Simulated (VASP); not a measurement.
Here is the system:

```
ZrO2
1.0
    0.00000     2.51619     2.51619
    2.51619     0.00000     2.51619
    2.51619     2.51619     0.00000
Zr O
1 2
Direct
  0.00000   0.00000   0.00000
  0.25000   0.25000   0.25000
  0.75000   0.75000   0.75000
```

Calculation: LDA (Ceperley-Alder, Perdew-Zunger), VASP's LDA PAW potentials (set 64) (plane waves; VASP). Settings: 600 eV cut-off, 10×10×10 Γ-centred mesh, Gaussian smearing of 0.050 eV, potentials Zr_sv O.

Stress in GPa, positive for a compressed cell; the cube axes lie along x, y and z, and the ions stay on their sites.

```
strain          σxx    σyy     σzz
------------  -----  -----  ------
none          -0.42  -0.42   -0.42
εzz = +0.5 %  -0.99  -0.99   -3.25
εzz = -0.5 %   0.18   0.18    2.48
εzz = +1.0 %  -1.54  -1.54   -6.03
εzz = -1.0 %   0.80   0.80    5.45
εzz = +1.5 %  -2.07  -2.07   -8.74
εzz = +2.0 %  -2.57  -2.57  -11.40
```

Problem. Fit C11 and C12 to these rows, and predict the stress for εzz = +2.5 %.

Solution. Least squares on Δσ_i = −C11 ε_i − C12 (ε_j + ε_k) over all components shown gives C11 = 558 GPa and C12 = 111 GPa, and so σxx, σyy, σzz = -3.19, -3.19, -14.36 GPa. The run gave -3.05, -3.05, -14.00 GPa; the difference holds the non-linear terms and numerical noise.

Left out are shears, moved atoms, failed runs and, from the fit, strains over 2.5 %.

The compound is ZrO2 in the fluorite structure, the high-temperature cubic form, which is unstable at 0 K; the monoclinic form is the stable one.
